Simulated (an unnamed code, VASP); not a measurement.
# Two plane-wave programs on Cu2PbS4

File INCAR:

```
SYSTEM = Cu2PbS4
PREC = Accurate
ENCUT = 520
EDIFF = 1E-6
ISMEAR = 0
SIGMA = 0.2
LREAL = .FALSE.
LASPH = .TRUE.
NELM = 100
ALGO = Normal
ISIF = 2
LWAVE = .FALSE.
LCHARG = .TRUE.
GGA = PE
LELF = .TRUE.
LVHAR = .TRUE.
NBANDS = 39
```

Contents of KPOINTS:

```
Automatic mesh
0
G
  4 4 4
  0 0 0
```

File POSCAR:

```
Cu2PbS4
1.0
    5.2512769454      0.0000000000      0.0000000000
    0.0000000000      5.2512769454      0.0000000000
    0.0000000000      0.0000000000      5.6566216082
Cu Pb S
2 1 4
Direct
    0.5000000000      0.0000000000      0.0000000000
    0.0000000000      0.5000000000      0.0000000000
    0.0000000000      0.0000000000      0.5000000000
    0.7200954419      0.7200954419      0.2261670319
    0.7200954419      0.2799045581      0.7738329681
    0.2799045581      0.2799045581      0.2261670319
    0.2799045581      0.7200954419      0.7738329681
```

Input for the unnamed code:

```yaml
crystal:
  lattice:
    - [5.2512769454, 0.0, 0.0]
    - [0.0, 5.2512769454, 0.0]
    - [0.0, 0.0, 5.6566216082]
  atoms:
    - { symbol: Cu, position: [0.5, 0.0, 0.0] }
    - { symbol: Cu, position: [0.0, 0.5, 0.0] }
    - { symbol: Pb, position: [0.0, 0.0, 0.5] }
    - { symbol: S, position: [0.7200954419, 0.7200954419, 0.2261670319] }
    - { symbol: S, position: [0.7200954419, 0.2799045581, 0.7738329681] }
    - { symbol: S, position: [0.2799045581, 0.2799045581, 0.2261670319] }
    - { symbol: S, position: [0.2799045581, 0.7200954419, 0.7738329681] }
basis:
  ecutwfc: 420
kpoints:
  mp_grid: { grid: [4, 4, 4] }
hamiltonian:
  xc: pbe
scf:
  occupations: { method: gaussian, width: 0.2 }
  lower_state_search: "off"
output:
  forces: true
  stress: true
  eigenvalues: true
```

Alike in both runs: task single point; functional PBE; k mesh 4 × 4 × 4; occupations gaussian, width 0.2 eV; no spin polarisation.

|  | VASP | unnamed code |
| --- | --- | --- |
| version | VASP 6.6.1 | unnamed code |
| potentials or method | VASP PAW PBE potentials, release 64 (Cu, Pb_d, S) | scalar-relativistic, plane waves, PAW |
| plane-wave cutoff (eV) | 520 | 420 |
| valence electrons in the cell | 60 | 76 |

```tsv
	VASP	unnamed code	unnamed code less VASP
gap on the k mesh at the Fermi level (eV)	none	none	-
pressure (GPa)	0.0	0.1	+0.08
largest component of the traceless stress (GPa)	0.28	0.25	-0.033
rms of the force components (eV/Å)	0.009	0.024	+0.0152
```

Atom by atom the forces differ by 0.017 eV/Å (rms over components). A gap of «none» marks a metal or a gap that the smearing closes. The two sets of potentials don't hold the same shells in valence.

Caveats: the run has no spin polarisation. Spin-orbit coupling is left out, which matters for the levels of Pb.

Time and hardware:

- unnamed code: 5 s of wall time on 1 thread of an AMD EPYC 9R45 (Zen 5), started by `dft run input.yaml --threads 1 --pin off --max-ram 2560MiB --backend cpu --events-out ev --progress --plain --runs-dir out`.

Each time is that of a single run on a host shared with other jobs, which can slow it. A time includes anything else that the run computed. The unnamed code was a development build.
